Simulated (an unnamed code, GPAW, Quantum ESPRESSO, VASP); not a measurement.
**Code comparison for HfCo (P1, 2 atoms in the cell)**

Self-consistent single point.

```
CELL_PARAMETERS angstrom
      3.16315     0.00000     0.00000
      0.00000     3.16315     0.00000
      0.00000     0.00000     3.16315
ATOMIC_POSITIONS crystal
  Hf 0.01533 0.99063 0.01270
  Co 0.48467 0.50937 0.48730
```
Moments meant for the start (each program seeds them in its own way; μB, in the order of the atoms Hf Co): 0.0 3.0.

Shared settings, as the unnamed code writes them: kpoints.mp_grid.grid = 3 3 3; scf.occupations.method = gaussian; scf.occupations.width = 0.136 eV. Potentials and cutoffs stand in the table.

```
code                                                                      model  pressure (GPa)  largest force (eV/Å)  size of the net moment (μB/atom)  cutoff
----------------  -------------------------------------------------------------  --------------  --------------------  --------------------------------  ------
Quantum ESPRESSO            LDA (PZ), GBRV 1.5 ultrasoft (LDA) pseudopotentials          -13.73                 0.452                              0.49   50 Ry
unnamed                                     LDA (PW92), PAW files made with PBE          -13.41                 0.462                              0.50  420 eV
GPAW              LDA (Perdew-Wang 92), GPAW PAW datasets LDA (gpaw-data 1.0.1)          -13.08                 0.470                              0.50  850 eV
VASP                               LDA (PZ), VASP's LDA PAW potentials (set 64)          -13.96                 0.445                              0.49  300 eV
```

On the unnamed code's run: spin-orbit coupling is off. The net moment ended well below its start.

The spread over the programs that give each value: pressure within 0.88 GPa; largest force within 0.025 eV/Å; size of the net moment within 0.01 μB/atom.

The unnamed code's pressure is given at a fixed set of plane waves, as the other plane-wave codes print theirs; with its correction for the finite basis it is -13.36 GPa. The same LDA comes in different parametrisations, which differ slightly.

On the base mesh (6 6 6) the same programs gave: the unnamed code pressure -12.56 GPa; Quantum ESPRESSO pressure -12.96 GPa; GPAW pressure -12.30 GPa; VASP pressure -13.07 GPa.

The values differ from the base mesh's, so the mesh still matters here: the table compares the programs at equal settings. The net moment, too, is that of a coarse mesh and doesn't show that HfCo is magnetic: the real compound is known as a paramagnet.

VASP's run is marked for a possible Pulay error in its stress at this cutoff; no cutoff test was made.

The starting cell comes from a database of computed structures (which also holds hypothetical and non-ambient phases and stackings), without a prior relaxation at this level. Its atoms were displaced at random from the sites of space group no. 221.

Left out of this page: ABINIT (with a known weakness of the program); SIESTA (not drawn, or without a comparable value).

Keys are those of the unnamed code.
